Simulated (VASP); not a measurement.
# TlF: screened Coulomb integrals of an active space by constrained RPA

TlF, molecule in box, 2 atoms in the cell. PBE, constrained RPA for the effective Coulomb interaction; PAW potentials F_GW, Tl_d_GW (PBE set).

Target states: HOMO-2 to LUMO+1; Empty bands asked for: 150; Cutoff of the response function (eV): 100.

## Input

INCAR.step1:
```
SYSTEM = TlF
ENCUT = 420 ; PREC = Accurate
ISMEAR = -1 ; SIGMA = 0.02
LASPH = .TRUE. ; EDIFF = 1E-7
GGA = PE ; ALGO = Normal
NELM = 150 ; LWAVE = .TRUE.
LCHARG = .FALSE.
```

INCAR.step2, as INCAR.step1 but for:
```
- ALGO = Normal
- NELM = 150
+ ALGO = Exact
+ NELM = 1
+ NBANDS = 161
+ LOPTICS = .TRUE.
```

INCAR.step3:
```
SYSTEM = TlF
ENCUT    = 420            ! plane-wave cutoff, eV
PREC     = Accurate       ! precision mode
ISMEAR   = -1             ! smearing method
SIGMA    = 0.02           ! smearing width, eV
LASPH    = .True.         ! aspherical terms in the spheres
GGA      = PE             ! functional
ALGO     = CRPA           ! electronic algorithm
NBANDS   = 164            ! bands
ENCUTGW  = 100            ! cutoff of the response function
PRECFOCK = Fast         
LOCALIZED_BASIS= BLOCH        
LWAVE    = .False.        ! write WAVECAR
LCHARG   = .False.        ! write CHGCAR
NCRPA_BANDS= 9 10 11 12 13
NTARGET_STATES= 9 10 11 12 13 
```

KPOINTS:
```
k-points
0
Gamma
  1 1 1
```

POSCAR:
```
TlF
1.0
    5.5000000000      0.0000000000      0.0000000000
    0.0000000000      5.5000000000      0.0000000000
    0.0000000000      0.0000000000      7.5800000000
F Tl
1 1
Direct
    0.5000000000      0.5000000000      0.3625040900
    0.5000000000      0.5000000000      0.6374959100
```

Commands (each step's output is kept before the next begins):
```
cat potpaw_PBE.64/F_GW/POTCAR potpaw_PBE.64/Tl_d_GW/POTCAR > POTCAR
cp INCAR.step1 INCAR
mpirun -np 4 vasp_std > vasp.out
cp INCAR.step2 INCAR
mpirun -np 4 vasp_std > vasp.out
cp INCAR.step3 INCAR
mpirun -np 4 vasp_std > vasp.out
```

## Result

- Screened Coulomb integral, mean over all pairs of target states (eV): 7.69
- Bare Coulomb integral, mean over all pairs (eV): 11.19

Target levels:

| State | Energy (eV) | Occupation |
|---|---|---|
| 1 | -6.15 | 1.00 |
| 2 | -6.15 | 1.00 |
| 3 | -5.77 | 1.00 |
| 4 | -0.55 | 0.00 |
| 5 | -0.55 | 0.00 |

Screened density-density integrals (eV):

| State | 1 | 2 | 3 | 4 | 5 |
|---|---|---|---|---|---|
| 1 | 12.74 | 11.08 | 8.95 | 5.76 | 5.71 |
| 2 | 11.08 | 12.74 | 8.95 | 5.71 | 5.76 |
| 3 | 8.95 | 8.95 | 9.16 | 6.21 | 6.21 |
| 4 | 5.76 | 5.71 | 6.21 | 7.55 | 6.90 |
| 5 | 5.71 | 5.76 | 6.21 | 6.90 | 7.55 |

Screened exchange integrals (eV):

| State | 1 | 2 | 3 | 4 | 5 |
|---|---|---|---|---|---|
| 1 | 12.74 | 1.16 | 0.58 | 0.26 | 0.13 |
| 2 | 1.16 | 12.74 | 0.58 | 0.13 | 0.26 |
| 3 | 0.58 | 0.58 | 9.16 | 0.24 | 0.24 |
| 4 | 0.26 | 0.13 | 0.24 | 7.55 | 0.48 |
| 5 | 0.13 | 0.26 | 0.24 | 0.48 | 7.55 |

Bare density-density integrals (eV):

| State | 1 | 2 | 3 | 4 | 5 |
|---|---|---|---|---|---|
| 1 | 21.91 | 20.13 | 15.17 | 6.98 | 6.92 |
| 2 | 20.13 | 21.91 | 15.17 | 6.92 | 6.98 |
| 3 | 15.17 | 15.17 | 13.89 | 7.59 | 7.59 |
| 4 | 6.98 | 6.92 | 7.59 | 9.17 | 8.40 |
| 5 | 6.92 | 6.98 | 7.59 | 8.40 | 9.17 |

Limits: the cutoff lies under the usual one of these potentials, so the numbers hold a basis-set error; states of equal energy are mixed arbitrarily, so only means over all pairs are fixed, not single integrals; states 4 and 5 reach far out, so the box's size bears on the integrals with them; the molecule sits in a small periodic box, and no larger one was tried.

VASP 6.6.1 took 68 s on 4 cores (Intel Xeon 6975P-C (Granite Rapids)), a shared host.
